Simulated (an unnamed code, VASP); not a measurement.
# Cross-check of Te2Pd between VASP and the unnamed code

One calculation is typed for both programs; each brings its own data sets. How far apart do they land? The cell is taken from a series of runs on this material, whose earlier steps may have relaxed, scaled, displaced or heated it; both programs get it as it stands.

Program: the unnamed code. Level of theory: plane waves, with VASP 6.6.1 beside it; PBEsol. Results are calculated unless marked as measured.

### 1. The starting structure

The cell holds 3 atoms: 1 Pd and 2 Te. Cell: a = 4.044 Å, b = 4.044 Å, c = 30.424 Å, α = 90.0°, β = 90.0°, γ = 120.0°. Vacuum lies along c.

### 2. VASP: zone-centre phonons, PBEsol

Second derivatives magnify differences that forces hide, and they need a tight electronic threshold.

Lines of VASP's logs that name or quote its potential files are left out.

INCAR

```
SYSTEM = Te2Pd
PREC = Accurate
ENCUT = 500
EDIFF = 1E-08
NELM = 120
ISMEAR = 0
SIGMA = 0.01
LREAL = .FALSE.
ALGO = Normal
GGA = PS
NBANDS = 17
LASPH = .TRUE.
LORBIT = 11
LWAVE = .FALSE.
LCHARG = .FALSE.
ISIF = 2
IBRION = 8
GGA_COMPAT = .FALSE.
EFERMI = MIDGAP
NELMDL = -8
KPAR = 2
```

POSCAR

```
Te2Pd
1.0
    4.0436514096      0.0000000000      0.0000000000
   -2.0218257048      3.5019048448      0.0000000000
    0.0000000000      0.0000000000     30.4240000000
Pd Te
1 2
Direct
    0.0000000000      0.0000000000      0.3286878780
    0.3333333333      0.6666666667      0.3721124752
    0.6666666667      0.3333333333      0.2852632808
```

KPOINTS

```
Automatic mesh
0
Gamma
12 12 1
0 0 0
```

Potentials, in the order of the species: Pd and Te (PBE family, release 64).

Launch:

```bash
mpirun -np 2 vasp_std
```

Numbers of over 12 decimals in the logs are rounded to 6 here.

Output:

```text
[banner, memory and clock lines left out]
running    2 mpi-ranks, on    1 nodes
 distrk:  each k-point on    1 cores,    2 groups
 distr:  one band on    1 cores,    1 groups

 POSCAR found type information on POSCAR PdTe
 POSCAR found :  2 types and       3 ions
|                                                                             |
|               ----> ADVICE to this user running VASP <----                  |
|                                                                             |
|     You enforced a specific xc type in the INCAR file but a different       |
|     [... a line on the potential file left out ...]
|     I HOPE YOU KNOW WHAT YOU ARE DOING!                                     |
|                                                                             |

 LDA part: xc-table for (Slater+PW92), standard interpolation
 POSCAR, INCAR and KPOINTS ok, starting setup
 FFT: planning ... GRIDC
 FFT: planning ... GRID_SOFT
 FFT: planning ... GRID
 WAVECAR not read
 entering main loop
       N       E                     dE             d eps       ncg     rms          rms(c)
DAV:   1     0.157301403398E+03    0.15730E+03   -0.63127E+03   646   0.853E+02
DAV:   2     0.940650050226E+00   -0.15636E+03   -0.14889E+03  1033   0.151E+02
DAV:   3    -0.137659099495E+02   -0.14707E+02   -0.14528E+02   744   0.578E+01
DAV:   4    -0.140967729290E+02   -0.33086E+00   -0.33064E+00   999   0.101E+01
DAV:   5    -0.141003915029E+02   -0.36186E-02   -0.36184E-02  1046   0.103E+00
DAV:   6    -0.141004565347E+02   -0.65032E-04   -0.65032E-04  1031   0.943E-02
DAV:   7    -0.141004584390E+02   -0.19043E-05   -0.19043E-05  1024   0.148E-02
DAV:   8    -0.141004585044E+02   -0.65408E-07   -0.65291E-07  1040   0.195E-03    0.106E+01
DAV:   9    -0.138699727545E+02    0.23049E+00   -0.32731E+00   654   0.178E+01    0.700E+00
DAV:  10    -0.137295490573E+02    0.14042E+00   -0.16388E+00   752   0.140E+01    0.332E+00
DAV:  11    -0.136316331383E+02    0.97916E-01   -0.24324E-01   847   0.523E+00    0.728E-01
DAV:  12    -0.136277925962E+02    0.38405E-02   -0.34342E-02   868   0.146E+00    0.262E-01
DAV:  13    -0.136278116047E+02   -0.19008E-04   -0.19999E-03   852   0.309E-01    0.170E-01
DAV:  14    -0.136278098911E+02    0.17135E-05   -0.30988E-04   840   0.129E-01    0.103E-01
[...]
DAV:  25    -0.136280837163E+02   -0.11642E-05   -0.19926E-08   694   0.982E-04    0.556E-04
DAV:  26    -0.136280840269E+02   -0.31051E-06   -0.24308E-09   725   0.305E-04    0.347E-04
DAV:  27    -0.136280845611E+02   -0.53426E-06   -0.88476E-09   638   0.636E-04    0.108E-04
DAV:  28    -0.136280846814E+02   -0.12026E-06   -0.28527E-10   714   0.132E-04    0.300E-04
DAV:  29    -0.136280848049E+02   -0.12356E-06   -0.50233E-10   587   0.136E-04    0.112E-04
DAV:  30    -0.136280848364E+02   -0.31504E-07    0.52345E-10   650   0.511E-05    0.281E-05
DAV:  31    -0.136280848468E+02   -0.10325E-07    0.59505E-10   588   0.569E-05    0.118E-05
DAV:  32    -0.136280848508E+02   -0.40050E-08    0.64165E-10   629   0.191E-05
   1 F= -.13628085E+02 E0= -.13628085E+02  d E =0.000000E+00
 Linear response reoptimize wavefunctions to high precision
DAV:   1    -0.136280848509E+02   -0.11642E-09    0.66052E-10   660   0.797E-06
DAV:   2    -0.136280848510E+02   -0.68212E-10    0.66874E-10   616   0.227E-06
 Linear response DOF=           4
 Linear response progress:
  Degree of freedom:   1/  4
       N       E                     dE             d eps       ncg     rms          rms(c)
RMM:   1    -0.256879994100E+00   -0.25688E+00   -0.25366E-01  2645   0.341E+00
RMM:   2    -0.253884213309E+00    0.29958E-02   -0.64532E-03  2244   0.508E-01    0.178E-01
RMM:   3    -0.253983680108E+00   -0.99467E-04   -0.25308E-04  2193   0.110E-01    0.108E-01
RMM:   4    -0.254547666759E+00   -0.56399E-03   -0.50477E-04  2279   0.128E-01    0.195E-02
RMM:   5    -0.254457970035E+00    0.89697E-04   -0.18696E-05  2291   0.291E-02    0.101E-02
RMM:   6    -0.254406178408E+00    0.51792E-04   -0.10543E-05  2369   0.178E-02    0.190E-03
RMM:   7    -0.254407488186E+00   -0.13098E-05   -0.84913E-07  2508   0.544E-03    0.137E-03
RMM:   8    -0.254402784162E+00    0.47040E-05   -0.36348E-07  2539   0.156E-03    0.105E-03
RMM:   9    -0.254390729969E+00    0.12054E-04   -0.66660E-07  2501   0.171E-03    0.196E-04
RMM:  10    -0.254391179899E+00   -0.44993E-06   -0.47203E-07  2595   0.440E-04    0.103E-04
RMM:  11    -0.254392212865E+00   -0.10330E-05   -0.20798E-08  2584   0.143E-04    0.207E-05
RMM:  12    -0.254392433037E+00   -0.22017E-06   -0.11388E-08  2654   0.695E-05    0.130E-05
RMM:  13    -0.254392427041E+00    0.59961E-08   -0.21684E-09  2592   0.279E-05    0.498E-06
 first order change of Fermi-energy   0.59194E-03
 force on displaced ion       1 direction 1 :  -9.869   0.000   0.000
 Linear response progress:
  Degree of freedom:   2/  4
       N       E                     dE             d eps       ncg     rms          rms(c)
RMM:   1    -0.277997292026E+00   -0.27800E+00   -0.25656E-01  1218   0.341E+00
RMM:   2    -0.274963447614E+00    0.30338E-02   -0.68184E-03  1011   0.540E-01    0.183E-01
RMM:   3    -0.274966437186E+00   -0.29896E-05   -0.34800E-04  1042   0.135E-01    0.107E-01
RMM:   4    -0.275436627975E+00   -0.47019E-03   -0.70827E-04  1106   0.151E-01    0.272E-02
RMM:   5    -0.275404550389E+00    0.32078E-04   -0.34992E-05  1112   0.314E-02    0.156E-02
RMM:   6    -0.275347077661E+00    0.57473E-04   -0.13540E-05  1089   0.203E-02    0.533E-03
RMM:   7    -0.275328975106E+00    0.18103E-04   -0.98599E-07  1111   0.622E-03    0.148E-03
RMM:   8    -0.275310445688E+00    0.18529E-04   -0.14790E-07  1150   0.221E-03    0.547E-04
RMM:   9    -0.275309870650E+00    0.57504E-06   -0.32448E-08  1165   0.729E-04    0.400E-04
RMM:  10    -0.275310377292E+00   -0.50664E-06    0.11578E-08  1169   0.238E-04    0.316E-04
RMM:  11    -0.275311483942E+00   -0.11066E-05    0.14787E-08  1158   0.330E-04    0.590E-05
RMM:  12    -0.275311512455E+00   -0.28513E-07    0.10107E-07  1178   0.105E-04    0.161E-05
RMM:  13    -0.275311494497E+00    0.17958E-07    0.15128E-07  1158   0.647E-05    0.914E-06
RMM:  14    -0.275311495204E+00   -0.70691E-09    0.51835E-08  1211   0.223E-05    0.581E-06
 first order change of Fermi-energy   0.19563E-02
 force on displaced ion       1 direction 3 :   0.000  -0.000 -10.786
 Linear response progress:
  Degree of freedom:   3/  4
       N       E                     dE             d eps       ncg     rms          rms(c)
RMM:   1    -0.428589025779E-01   -0.42859E-01    0.36393E-02  6071   0.105E+00
RMM:   2    -0.423777224865E-01    0.48118E-03   -0.20198E-03  4177   0.240E-01    0.727E-02
RMM:   3    -0.423424874570E-01    0.35235E-04   -0.10095E-04  4154   0.599E-02    0.477E-02
RMM:   4    -0.423010263838E-01    0.41461E-04   -0.16826E-05  4336   0.246E-02    0.138E-02
RMM:   5    -0.422928090372E-01    0.82173E-05   -0.12574E-06  4451   0.735E-03    0.380E-03
RMM:   6    -0.422888350661E-01    0.39740E-05   -0.73831E-08  4513   0.250E-03    0.935E-04
RMM:   7    -0.422885572164E-01    0.27785E-06    0.24168E-08  4593   0.710E-04    0.445E-04
RMM:   8    -0.422884551867E-01    0.10203E-06   -0.17069E-08  4549   0.346E-04    0.203E-04
RMM:   9    -0.422883972942E-01    0.57893E-07   -0.20088E-09  4531   0.171E-04    0.325E-05
RMM:  10    -0.422883824317E-01    0.14863E-07   -0.20870E-08  4631   0.521E-05    0.140E-05
RMM:  11    -0.422883822710E-01    0.16075E-09   -0.14953E-08  4565   0.252E-05    0.826E-06
 first order change of Fermi-energy   0.44548E+00
 force on displaced ion       2 direction 1 :  -5.796  -0.000  -0.000
 Linear response progress:
  Degree of freedom:   4/  4
       N       E                     dE             d eps       ncg     rms          rms(c)
RMM:   1    -0.739475874155E-01   -0.73948E-01    0.34359E-02  1467   0.101E+00
RMM:   2    -0.732937234255E-01    0.65386E-03   -0.16189E-03  1068   0.224E-01    0.138E-01
RMM:   3    -0.731792772285E-01    0.11445E-03   -0.11375E-04  1109   0.614E-02    0.910E-02
RMM:   5    -0.730786228040E-01    0.21379E-04   -0.30507E-05  1147   0.357E-02    0.134E-02
RMM:   6    -0.730903873667E-01   -0.11765E-04   -0.76771E-06  1155   0.163E-02    0.741E-03
RMM:   7    -0.730964220973E-01   -0.60347E-05   -0.46205E-07  1162   0.364E-03    0.132E-03
RMM:   8    -0.730964143961E-01    0.77012E-08   -0.13054E-07  1165   0.127E-03    0.852E-04
RMM:   9    -0.730966049043E-01   -0.19051E-06    0.59790E-08  1163   0.104E-03    0.603E-04
RMM:  10    -0.730981896671E-01   -0.15848E-05    0.19888E-08  1151   0.411E-04    0.298E-04
RMM:  11    -0.731000889599E-01   -0.18993E-05   -0.24788E-08  1133   0.303E-04    0.140E-04
RMM:  12    -0.731023165965E-01   -0.22276E-05   -0.66388E-08  1182   0.389E-04    0.181E-04
RMM:  13    -0.731025617997E-01   -0.24520E-06   -0.35035E-07  1210   0.179E-04    0.637E-05
RMM:  14    -0.731028939442E-01   -0.33214E-06   -0.38403E-07  1206   0.891E-05    0.295E-05
RMM:  15    -0.731029351606E-01   -0.41216E-07   -0.18270E-07  1240   0.926E-05    0.268E-05
RMM:  16    -0.731029416223E-01   -0.64617E-08   -0.27063E-07  1204   0.263E-05    0.232E-05
RMM:  17    -0.731029696072E-01   -0.27985E-07   -0.99545E-09  1228   0.308E-05    0.395E-06
RMM:  18    -0.731029820063E-01   -0.12399E-07   -0.71467E-08  1148   0.141E-05    0.731E-06
RMM:  19    -0.731029900956E-01   -0.80894E-08   -0.27078E-08  1076   0.964E-06    0.284E-06
 first order change of Fermi-energy   0.12300E+00
 force on displaced ion       2 direction 3 :  -0.000   0.000  -7.247
 Linear response finished
```

OUTCAR, selected parts (step 2):

```text
ion  position               nearest neighbor table
   1  0.000  0.000  0.329-   3 2.68   2 2.68   3 2.68   2 2.68   3 2.68   2 2.68
   2  0.333  0.667  0.372-   1 2.68   1 2.68   1 2.68   3 3.53   3 3.53   3 3.53
   3  0.667  0.333  0.285-   1 2.68   1 2.68   1 2.68   2 3.53   2 3.53   2 3.53

  LATTYP: Found a hexagonal cell.
 ALAT       =     4.0436514096
 C/A-ratio  =     7.5238928677

 Subroutine GETGRP returns: Found 12 space group operations
 (whereof  6 operations were pure point group operations)

The static configuration has the point symmetry C_3v.
 The point group associated with its full space group is D_3d.

 Found     19 irreducible k-points:

   k-points           NKPTS =     19   k-points in BZ     NKDIM =     19   number of bands    NBANDS=     17

   dimension x,y,z NGX =    30 NGY =   30 NGZ =  224
   dimension x,y,z NGXF=    60 NGYF=   60 NGZF=  448

   ENCUT  =  500.0 eV  36.75 Ry    6.06 a.u.   7.37  7.37 55.47*2*pi/ulx,y,z

   NELECT =      22.0000    total number of electrons

 k-points in reciprocal lattice and weights: Automatic mesh
   0.00000000  0.00000000  0.00000000       0.007
   0.08333333 -0.00000000  0.00000000       0.042
   0.16666667 -0.00000000  0.00000000       0.042
   0.25000000 -0.00000000  0.00000000       0.042
   0.33333333 -0.00000000  0.00000000       0.042
   0.41666667  0.00000000  0.00000000       0.042
   0.50000000 -0.00000000  0.00000000       0.021
   0.08333333  0.08333333  0.00000000       0.042
   0.16666667  0.08333333  0.00000000       0.083
[...]
0.33333333  0.25000000  0.00000000       0.083
   0.33333333  0.33333333  0.00000000       0.014

 average (electrostatic) potential at core
       1 -83.9028       2 -96.9952       3 -96.9952

  Total       -1.1571489     -1.1571489     -0.0082741      0.0000000      0.0000000      0.0000000
  in kB       -4.3033381     -4.3033381     -0.0307706      0.0000000      0.0000000      0.0000000
  external PRESSURE =      -2.8791489 kB  Pullay stress =       0.0000000 kB

  energy-cutoff  :      500.00
  volume of cell :      430.82
      direct lattice vectors                 reciprocal lattice vectors
     4.043651410  0.000000000  0.000000000     0.247301238  0.142779436  0.000000000
    -2.021825705  3.501904845  0.000000000     0.000000000  0.285558873  0.000000000
     0.000000000  0.000000000 30.424000000     0.000000000  0.000000000  0.032868788

 POSITION                                       TOTAL-FORCE (eV/Angst)
 -----------------------------------------------------------------------------------
      0.00000      0.00000     10.00000         0.000000      0.000000     -0.000000
     -0.00000      2.33460     11.32115         0.000000     -0.000000     -0.000481
      2.02183      1.16730      8.67885        -0.000000      0.000000      0.000481
 -----------------------------------------------------------------------------------
    total drift:                               -0.000000     -0.000000     -0.000077

 Eigenvectors and eigenvalues of the dynamical matrix
 ----------------------------------------------------

   1 f  =    5.924372 THz    37.223925 2PiTHz  197.615770 cm-1    24.501222 meV
             X         Y         Z           dx          dy          dz
      0.000000  0.000000 10.000000    -0.000000    0.000000   -0.840111
     -0.000000  2.334603 11.321150     0.000000   -0.000000    0.383545
      2.021826  1.167302  8.678850     0.000000   -0.000000    0.383545

   2 f  =    5.663840 THz    35.586955 2PiTHz  188.925362 cm-1    23.423749 meV
             X         Y         Z           dx          dy          dz
      0.000000  0.000000 10.000000     0.000016    0.840568    0.000000
     -0.000000  2.334603 11.321150    -0.000007   -0.383044   -0.000000
      2.021826  1.167302  8.678850    -0.000007   -0.383044   -0.000000

   3 f  =    5.663840 THz    35.586955 2PiTHz  188.925362 cm-1    23.423749 meV
             X         Y         Z           dx          dy          dz
      0.000000  0.000000 10.000000     0.840568   -0.000016   -0.000000
     -0.000000  2.334603 11.321150    -0.383044    0.000007    0.000000
      2.021826  1.167302  8.678850    -0.383044    0.000007    0.000000

   4 f  =    4.175388 THz    26.234735 2PiTHz  139.275943 cm-1    17.268008 meV
             X         Y         Z           dx          dy          dz
      0.000000  0.000000 10.000000     0.000000   -0.000000    0.000000
     -0.000000  2.334603 11.321150    -0.000000    0.000000    0.707107
      2.021826  1.167302  8.678850     0.000000   -0.000000   -0.707107

   5 f  =    3.575976 THz    22.468522 2PiTHz  119.281729 cm-1    14.789043 meV
             X         Y         Z           dx          dy          dz
      0.000000  0.000000 10.000000    -0.000000    0.000000    0.000000
     -0.000000  2.334603 11.321150     0.000001   -0.707107    0.000000
      2.021826  1.167302  8.678850    -0.000001    0.707107   -0.000000

   6 f  =    3.575976 THz    22.468522 2PiTHz  119.281729 cm-1    14.789043 meV
             X         Y         Z           dx          dy          dz
      0.000000  0.000000 10.000000    -0.000000   -0.000000   -0.000000
     -0.000000  2.334603 11.321150     0.707107    0.000001    0.000000
      2.021826  1.167302  8.678850    -0.707107   -0.000001   -0.000000

   7 f/i=    0.000472 THz     0.002967 2PiTHz    0.015749 cm-1     0.001953 meV
             X         Y         Z           dx          dy          dz
      0.000000  0.000000 10.000000    -0.000000   -0.000000   -0.542415
     -0.000000  2.334603 11.321150    -0.000000   -0.000000   -0.594048
      2.021826  1.167302  8.678850    -0.000000   -0.000000   -0.594048

   8 f/i=    0.005234 THz     0.032888 2PiTHz    0.174596 cm-1     0.021647 meV
             X         Y         Z           dx          dy          dz
      0.000000  0.000000 10.000000     0.041733    0.540096   -0.000000
     -0.000000  2.334603 11.321150     0.045791    0.592605   -0.000000
      2.021826  1.167302  8.678850     0.045791    0.592605   -0.000000

   9 f/i=    0.005234 THz     0.032888 2PiTHz    0.174596 cm-1     0.021647 meV
             X         Y         Z           dx          dy          dz
      0.000000  0.000000 10.000000     0.540096   -0.041733   -0.000000
     -0.000000  2.334603 11.321150     0.592605   -0.045791   -0.000000
      2.021826  1.167302  8.678850     0.592605   -0.045791   -0.000000

 ELASTIC MODULI CONTR FROM IONIC RELAXATION (kBar)
 Direction    XX          YY          ZZ          XY          YZ          ZX
 --------------------------------------------------------------------------------
 XX        -109.0764    -60.3698   -100.1164      0.0000     47.0072     -0.0000
 YY         -60.3698   -109.0764   -100.1164     -0.0000    -47.0072      0.0000
 ZZ        -100.1164   -100.1164   -118.3065      0.0000     -0.0000     -0.0000
 XY           0.0000     -0.0000      0.0000    -24.3533     -0.0000     42.1762
 YZ          47.0072    -47.0072     -0.0000     -0.0000    -90.7342      0.0000
 ZX          -0.0000      0.0000     -0.0000     42.1762      0.0000    -73.0426
 --------------------------------------------------------------------------------
```

(Part 1 of 2 ends here.)

[Lines on the potential files, build, host, timing and source positions are cut from VASP's logs without a mark.]

[Logs are printed without paths, hosts, clocks, repeated set-up lines and the standing remarks that a program may print on its own settings, such as how far it seeks lower states.]

[Hosts, paths, dates, database ids (printed as entryN), source tags and the programs' standing remarks are cut or masked in the printed files.]

[VASP runs that did not converge can be left out without a line of their own.]
